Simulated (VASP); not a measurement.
OSZICAR of a VASP run on MgS (rock salt):

File OSZICAR:
```
       N       E                     dE             d eps       ncg     rms          rms(c)
DAV:   1     0.238724550040E+02    0.23872E+02   -0.40438E+03   840   0.832E+02
DAV:   2    -0.777574922900E+01   -0.31648E+02   -0.30341E+02  1016   0.116E+02
DAV:   3    -0.842716602595E+01   -0.65142E+00   -0.65142E+00   992   0.226E+01
DAV:   4    -0.842915606576E+01   -0.19900E-02   -0.19900E-02  1184   0.133E+00
DAV:   5    -0.842915788177E+01   -0.18160E-05   -0.18160E-05   992   0.285E-02    0.612E+00
DAV:   6    -0.813876955594E+01    0.29039E+00   -0.56976E-01   784   0.416E+00    0.469E+00
DAV:   7    -0.808791334244E+01    0.50856E-01   -0.23044E-01   864   0.272E+00    0.252E+00
DAV:   8    -0.808594204270E+01    0.19713E-02   -0.62678E-03   944   0.615E-01    0.679E-01
DAV:   9    -0.808588954575E+01    0.52497E-04   -0.11471E-04  1032   0.103E-01    0.155E-01
DAV:  10    -0.808589191470E+01   -0.23690E-05   -0.10156E-05  1024   0.244E-02    0.241E-02
DAV:  11    -0.808589184818E+01    0.66520E-07   -0.61486E-07   632   0.516E-03
   1 F= -.90017292E+00 E0= -.90017292E+00  d E =-.900173E+00
```

Problem. Which electronic solver shows in the log?

Solution. It is blocked Davidson (ALGO = Normal, or the opening steps of other solvers). The INCAR had ALGO = Normal.

Problem. Can the final energy be trusted as converged?

Solution. The run converged. It stopped with EDIFF = 1E-6, NELM = 100, NSW = 40 and EDIFFG = -0.02 after 1 ionic step (PBEsol GGA, plane waves, VASP's PBE PAW potentials (set 64)).

The compound is MgS in the rock salt structure. This run is itself a relaxation under an external pressure of 45 GPa (PSTRESS = 450), so F and E0 in the last line hold the enthalpy E + PV (-0.900 eV), while the energy without the PV term is the last E of the electronic steps (-8.086 eV).
